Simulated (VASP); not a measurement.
# H14CO7 in VASP: further runs

Runs on H14CO7. Level: PBE+D3(BJ). Tasks: molecular dynamics.

Everything below comes from runs of VASP 6.6.1. Logs are shortened: lines on timing, memory, paths and dates and some standing lists are left out, and cuts for length are marked.

## Step 1: The cell of the first run

The cell holds a disordered packing, 22 atoms: a = 5.777 Å, b = 5.777 Å, c = 5.777 Å, α = 90.00°, β = 90.00°, γ = 90.00°.

## Step 2: Molecular dynamics, PBE+D3(BJ)

File INCAR:

```
SYSTEM = H14CO7
PREC = Accurate ; ENCUT = 520
EDIFF = 1E-5 ; ISMEAR = -1
SIGMA = 0.05 ; LREAL = Auto
LASPH = .True. ; NELM = 100
ALGO = Normal ; ISIF = 2
LWAVE = .False. ; LCHARG = .False.
GGA = PE ; IVDW = 12
NBANDS = 47 ; IBRION = 0
NSW = 40 ; POTIM = 0.75
TEBEG = 350.0 ; TEEND = 350.0
ISYM = 0 ; NELMIN = 4
RANDOM_SEED = 394672 0 0 ; MDALGO = 3
LANGEVIN_GAMMA = 20 20 20
```

File KPOINTS:

```
regular mesh
0
Gamma
  1 1 1
  0 0 0
```

File POSCAR:

```
H14CO7
1.0
    5.7770000000      0.0000000000      0.0000000000
    0.0000000000      5.7770000000      0.0000000000
    0.0000000000      0.0000000000      5.7770000000
O H C
7 14 1
Direct
    0.1065562600      0.8125099800      0.5311968700
    0.3166752100      0.7693948100      0.1050883500
    1.0429064800      0.4143417300      0.2965764800
    0.8223074300      0.3652063800      0.8989357500
    0.3634521300      0.3001546200      0.7340334900
    0.5992148300      0.7388741300      0.7297648900
    0.7144503100      0.0979081200      0.4233503000
    0.1778883300      0.8483398400      0.3801416600
    0.2384558600      0.8194336700      0.6369362100
    0.4365651900      0.7855716700     -0.0151048300
    0.2695712100      0.6075371100      0.1013762400
    1.0462054100      0.5461482700      0.4068447500
    0.9589301200      0.2864661100      0.3728553700
    0.8989757600      0.4015083500      1.0495241100
    0.9346391500      0.2680023500      0.8194583500
    0.5075126200      0.2698548200      0.8195050300
    0.3817476500      0.4648359400      0.6980787700
    0.6711934500      0.8436562300      0.6161210300
    0.7181502600      0.6233403400      0.7746098600
    0.3735230000      0.1304666600      0.3361409700
    0.5554845300      0.4022669500      0.3421365300
    0.5422490100      0.2120946300      0.3724524100
```

Potentials or basis: VASP PAW PBE potentials, release 64 (O, H, C).

Started as:

```sh
cat potpaw_PBE.64/O/POTCAR potpaw_PBE.64/H/POTCAR potpaw_PBE.64/C/POTCAR > POTCAR
mpirun -np 1 vasp_gam > vasp.out
```

OUTCAR:

```text
SYSTEM = H14CO7
   PREC = Accurate
   ENCUT = 520
   EDIFF = 1E-5
   ISMEAR = -1
   LREAL = Auto
   LASPH = .True.
   NELM = 100
   ISIF = 2
   GGA = PE
   IVDW = 12
   IBRION = 0
   NSW = 40
   POTIM = 0.75
   TEBEG = 350.0
   ISYM = 0
   NELMIN = 4
 IVDW          = 12

 ion  position               nearest neighbor table
   1  0.107  0.813  0.531-   9 0.98   8 0.99
   2  0.317  0.769  0.105-  11 0.97  10 0.99
   3  0.043  0.414  0.297-  13 0.99  12 0.99
   4  0.822  0.365  0.899-  15 0.97  14 1.00
   5  0.363  0.300  0.734-  17 0.98  16 0.98
   6  0.599  0.739  0.730-  18 0.99  19 0.99
   7  0.714  0.098  0.423-  22 1.23
   8  0.178  0.848  0.380-   1 0.99
   9  0.238  0.819  0.637-   1 0.98
  10  0.437  0.786  0.985-   2 0.99
  11  0.270  0.608  0.101-   2 0.97
  12  0.046  0.546  0.407-   3 0.99
  13  0.959  0.286  0.373-   3 0.99
  14  0.899  0.402  0.050-   4 1.00
  15  0.935  0.268  0.819-   4 0.97
  16  0.508  0.270  0.820-   5 0.98
  17  0.382  0.465  0.698-   5 0.98
  18  0.671  0.844  0.616-   6 0.99
  19  0.718  0.623  0.775-   6 0.99
  20  0.374  0.130  0.336-  22 1.10
  21  0.555  0.402  0.342-  22 1.12
  22  0.542  0.212  0.372-  20 1.10  21 1.12   7 1.23

IMPORTANT INFORMATION: All symmetrisations will be switched off!
NOSYMM: (Re-)initialisation of all symmetry stuff for point group C_1.

----------------------------------------------------------------------------------------

                                     Primitive cell

  volume of cell :     192.8000

  direct lattice vectors                    reciprocal lattice vectors
     5.777000000  0.000000000  0.000000000     0.173100225  0.000000000  0.000000000
     0.000000000  5.777000000  0.000000000     0.000000000  0.173100225  0.000000000
     0.000000000  0.000000000  5.777000000     0.000000000  0.000000000  0.173100225

  length of vectors
     5.777000000  5.777000000  5.777000000     0.173100225  0.173100225  0.173100225

  position of ions in fractional coordinates (direct lattice)
     0.106556260  0.812509980  0.531196870
     0.316675210  0.769394810  0.105088350
     0.042906480  0.414341730  0.296576480
     0.822307430  0.365206380  0.898935750
     0.363452130  0.300154620  0.734033490
     0.599214830  0.738874130  0.729764890
[... 14 lines left out ...]
     0.555484530  0.402266950  0.342136530
     0.542249010  0.212094630  0.372452410

  ion indices of the primitive-cell ions
   primitive index   ion index
                 1           1
                 2           2
                 3           3
                 4           4
                 5           5
                 6           6
[... 14 lines left out ...]
                21          21
                22          22

----------------------------------------------------------------------------------------

 KPOINTS: regular mesh

Automatic generation of k-mesh.
 Grid dimensions read from file:
 generate k-points for:    1    1    1

 Generating k-lattice:

  Cartesian coordinates                     Fractional coordinates (reciprocal lattice)
     0.173100225  0.000000000  0.000000000     1.000000000  0.000000000  0.000000000
     0.000000000  0.173100225  0.000000000     0.000000000  1.000000000  0.000000000
     0.000000000  0.000000000  0.173100225     0.000000000  0.000000000  1.000000000

  Length of vectors
     0.173100225  0.173100225  0.173100225

  Shift w.r.t. Gamma in fractional coordinates (k-lattice)
     0.000000000  0.000000000  0.000000000

 Subroutine IBZKPT returns following result:
 ===========================================

 Found      1 irreducible k-points:

 Following reciprocal coordinates:
            Coordinates               Weight
  0.000000  0.000000  0.000000      1.000000
   k-points           NKPTS =      1   k-points in BZ     NKDIM =      1   number of bands    NBANDS=     47
   number of dos      NEDOS =    301   number of ions     NIONS =     22
   total plane-waves  NPLWV = 110592
   dimension x,y,z NGX =    48 NGY =   48 NGZ =   48
   dimension x,y,z NGXF=    96 NGYF=   96 NGZF=   96
   ions per type =               7  14   1
   NGX,Y,Z   is equivalent  to a cutoff of  13.81, 13.81, 13.81 a.u.
   NGXF,Y,Z  is equivalent  to a cutoff of  27.63, 27.63, 27.63 a.u.
 SYSTEM =  H14CO7
   PREC   = accura    normal or accurate (medium, high low for compatibility)
   ISTART =      0    job   : 0-new  1-cont  2-samecut
   ICHARG =      2    charge: 1-file 2-atom 10-const
   ISPIN  =      1    spin polarized calculation?
   LNONCOLLINEAR =      F non collinear calculations
   LSORBIT =      F    spin-orbit coupling
   LASPH  =      T    aspherical Exc in radial PAW
   ENCUT  =  520.0 eV  38.22 Ry    6.18 a.u.  10.74 10.74 10.74*2*pi/ulx,y,z
   NELM   =    100;   NELMIN=  4; NELMDL= -5     # of ELM steps
   EDIFF  = 0.1E-04   stopping-criterion for ELM
   LREAL  =      T    real-space projection
   EDIFFG = 0.1E-03   stopping-criterion for IOM
   NSW    =     40    number of steps for IOM
   IBRION =      0    ionic relax: 0-MD 1-quasi-New 2-CG
   NFREE  =      0    steps in history (QN), initial steepest desc. (CG)
   ISIF   =      2    stress and relaxation
   ISYM   =      0    0-nonsym 1-usesym 2-fastsym
   POTIM  = 0.7500    time-step for ionic-motion
   TEBEG  =  350.0;   TEEND  = 350.0 temperature during run
   PSTRESS=    0.0 pullay stress
   NELECT =      60.0000    total number of electrons
   NUPDOWN=      -1.0000    fix difference up-down
   EMIN   =  10.00;   EMAX   =-10.00  energy-range for DOS
   EFERMI =   0.00;   METHOD = LEGACY
   ISMEAR =    -1;   SIGMA  =   0.05  broadening in eV -4-tet -1-fermi 0-gaus
   EFERMI_NEDOS =   21; number of points for ismear=-14 and -15
   IALGO  =     38    algorithm
   IMIX   =      4    mixing-type and parameters
     AMIX     =   0.40;   BMIX     =  1.00
     AMIX_MAG =   1.60;   BMIX_MAG =  1.00
  volume/ion in A,a.u.               =       8.76        59.14
  Fermi-wavevector in a.u.,A,eV,Ry     =   1.109404  2.096469 16.745727  1.230776
  Thomas-Fermi vector in A             =   2.245943
   LORBIT       =      0    0 simple, 1 ext, 2 COOP (PROOUT), +10 PAW based schemes
   GGA     = PE    functional components
   LHFCALC =     F    Hartree Fock is set to
   AEXX    =    0.0000 exact exchange contribution
   IVDW    =    12    specifies the selected vdW correction
   LEPSILON=     F    determine dielectric tensor
   LRPA    =     F    only Hartree local field effects (RPA)
 molecular dynamics for ions
 non-spin polarized calculation
  energy-cutoff  :      520.00
  volume of cell :      192.80
 maximum number of plane-waves:      2593
 NGX is ok and might be reduce to    42
   NGX = 21   NGY = 21   NGZ = 21

--------------------------------------- Ionic step        1  -------------------------------------------

 number of electron      60.0000001 magnetization

 Free energy of the ion-electron system (eV)
  ---------------------------------------------------
  ext. energy  EPLUGINS =         0.00000000
  ---------------------------------------------------
  free energy    TOTEN  =      -109.91714343 eV

  energy without entropy =     -109.91714343  energy(sigma->0) =     -109.91714343

------------------------ aborting loop because EDIFF is reached ----------------------------------------

 Edisp (eV)   -0.96146

 E8    (eV) :    -0.2052

  FORCE on cell =-STRESS in cart. coord.  units (eV):
  Direction    XX          YY          ZZ          XY          YZ          ZX
  --------------------------------------------------------------------------------------
  -------------------------------------------------------------------------------------
  Total       1.07266     0.66420     0.49754    -0.37457    -0.26419     0.22055
  in kB       8.91384     5.51954     4.13461    -3.11269    -2.19545     1.83282
  external pressure =        6.19 kB  Pullay stress =        0.00 kB
[... 183 lines left out ...]
  ENERGY OF THE ELECTRON-ION-THERMOSTAT SYSTEM (eV)
  ---------------------------------------------------
% ion-electron   TOTEN  =      -110.633316  see above
  kinetic energy EKIN   =         0.845494
  kin. lattice  EKIN_LAT=         0.000000  (temperature  297.32 K)
  nose potential ES     =         0.000000
  nose kinetic   EPS    =         0.000000
  ---------------------------------------------------
  total energy   ETOTAL =      -109.787822 eV

[... ionic steps 4 to 37 ...]

--------------------------------------- Ionic step       38  -------------------------------------------

 number of electron      59.9999998 magnetization

------------------------ aborting loop because EDIFF is reached ----------------------------------------

 Edisp (eV)   -0.95913

 E8    (eV) :    -0.2046
[... 121 lines left out ...]
  ENERGY OF THE ELECTRON-ION-THERMOSTAT SYSTEM (eV)
  ---------------------------------------------------
% ion-electron   TOTEN  =      -110.232463  see above
  kinetic energy EKIN   =         0.900877
  kin. lattice  EKIN_LAT=         0.000000  (temperature  316.79 K)
  nose potential ES     =         0.000000
  nose kinetic   EPS    =         0.000000
  ---------------------------------------------------
  total energy   ETOTAL =      -109.331586 eV

--------------------------------------- Ionic step       40  -------------------------------------------

 number of electron      60.0000001 magnetization

 Free energy of the ion-electron system (eV)
  ---------------------------------------------------
  ext. energy  EPLUGINS =         0.00000000
  ---------------------------------------------------
  free energy    TOTEN  =      -109.25558571 eV

  energy without entropy =     -109.25558571  energy(sigma->0) =     -109.25558571

 E-fermi :  -1.1600     XC(G=0):  -7.5668

 val. band max:       -2.3506904305   @ k =   0.0000   0.0000   0.0000
 cond. band min:       1.8387294002   @ k =   0.0000   0.0000   0.0000
 fundamental gap:      4.1894198307
 Fermi energy:        -1.1599749923

 k-point     1 :       0.0000    0.0000    0.0000
  band No.  band energies     occupation
      1     -22.6422      2.00000
      2     -21.9931      2.00000
      3     -21.7002      2.00000
      4     -21.5783      2.00000
      5     -21.3732      2.00000
      6     -21.1837      2.00000
[... 34 lines left out ...]
     41       8.1684      0.00000
     42       8.5765      0.00000
 [bands above 42 left out]

------------------------ aborting loop because EDIFF is reached ----------------------------------------

 Edisp (eV)   -0.95853

 E8    (eV) :    -0.2044

  FORCE on cell =-STRESS in cart. coord.  units (eV):
  Direction    XX          YY          ZZ          XY          YZ          ZX
  --------------------------------------------------------------------------------------
  -------------------------------------------------------------------------------------
  Total       2.13732     3.44887     3.18085    -1.09530    -0.83771    -2.14486
  in kB      17.76125    28.66025    26.43298    -9.10198    -6.96137   -17.82391
  external pressure =       24.28 kB  Pullay stress =        0.00 kB
[... 43 lines left out ...]
  ENERGY OF THE ELECTRON-ION-THERMOSTAT SYSTEM (eV)
  ---------------------------------------------------
% ion-electron   TOTEN  =      -110.214115  see above
  kinetic energy EKIN   =         0.857858
  kin. lattice  EKIN_LAT=         0.000000  (temperature  301.67 K)
  nose potential ES     =         0.000000
  nose kinetic   EPS    =         0.000000
  ---------------------------------------------------
  total energy   ETOTAL =      -109.356257 eV
```

Wall time 7.6 min (1 thread of Intel Xeon Platinum 8259CL at 2.50GHz (Skylake/Cascade Lake), shared host); peak memory 0.36 GiB.

What came out:

```yaml
Dispersion_energy_per_atom: -0.044 eV
```

The path:
| step | potential energy change (eV) | largest force (eV/Å) | pressure (GPa) | volume (Å³) | temperature (K) |
| --- | --- | --- | --- | --- | --- |
| 1 | 0.0000 | 0.6078 | 0.62 | 192.80 | 354 |
| 2 | 0.0728 | 1.3341 | -0.16 | 192.80 | 341 |
| 3 | 0.2453 | 2.2334 | -0.78 | 192.80 | 297 |
| 4 | 0.4177 | 2.7013 | -1.26 | 192.80 | 257 |
| 5 | 0.4934 | 2.8235 | -1.52 | 192.80 | 247 |
| 6 | 0.4637 | 2.6277 | -1.77 | 192.80 | 258 |
| 7 | 0.3846 | 1.9914 | -1.58 | 192.80 | 292 |
| 8 | 0.3402 | 1.5233 | -1.08 | 192.80 | 343 |
| 9 | 0.4062 | 2.9063 | -0.05 | 192.80 | 340 |
| 10 | 0.5561 | 4.9324 | 1.24 | 192.80 | 273 |
| 11 | 0.6129 | 5.5248 | 2.07 | 192.80 | 243 |
| 12 | 0.5007 | 4.1725 | 2.27 | 192.80 | 285 |
| 13 | 0.3611 | 2.5526 | 1.94 | 192.80 | 347 |
| 14 | 0.3330 | 1.6731 | 1.54 | 192.80 | 350 |
| 15 | 0.4072 | 2.2441 | 1.00 | 192.80 | 312 |
| 16 | 0.5133 | 2.6810 | 0.45 | 192.80 | 285 |
| 17 | 0.5892 | 2.3867 | -0.13 | 192.80 | 271 |
| 18 | 0.6292 | 2.5234 | -0.61 | 192.80 | 262 |
| 19 | 0.6492 | 2.4937 | -0.93 | 192.80 | 254 |
| 20 | 0.6784 | 2.2773 | -1.05 | 192.80 | 249 |
| 21 | 0.7400 | 2.0945 | -0.88 | 192.80 | 226 |
| 22 | 0.7886 | 2.8373 | -0.36 | 192.80 | 207 |
| 23 | 0.7635 | 2.8523 | 0.18 | 192.80 | 225 |
| 24 | 0.6755 | 2.4296 | 0.71 | 192.80 | 262 |
| 25 | 0.5894 | 2.4799 | 1.35 | 192.80 | 288 |
| 26 | 0.5519 | 2.0188 | 2.06 | 192.80 | 303 |
| 27 | 0.5716 | 2.3578 | 2.58 | 192.80 | 305 |
| 28 | 0.6202 | 3.0889 | 2.49 | 192.80 | 286 |
| 29 | 0.6540 | 3.2000 | 1.91 | 192.80 | 274 |
| 30 | 0.6577 | 2.5387 | 0.82 | 192.80 | 282 |
| 31 | 0.6365 | 2.4156 | -0.57 | 192.80 | 288 |
| 32 | 0.6661 | 2.2918 | -1.78 | 192.80 | 266 |
| 33 | 0.7294 | 2.5890 | -2.46 | 192.80 | 234 |
| 34 | 0.7991 | 2.6466 | -2.48 | 192.80 | 211 |
| 35 | 0.8469 | 2.8899 | -2.13 | 192.80 | 197 |
| 36 | 0.8563 | 2.7934 | -1.53 | 192.80 | 197 |
| 37 | 0.7903 | 2.7530 | -0.60 | 192.80 | 238 |
| 38 | 0.7047 | 2.9581 | 0.43 | 192.80 | 288 |
| 39 | 0.6461 | 2.3766 | 1.46 | 192.80 | 317 |
| 40 | 0.6645 | 1.8551 | 2.43 | 192.80 | 302 |

Caveat: the k points lie up to 1.09 Å⁻¹ apart.

(Continued in part 2 of 2.)
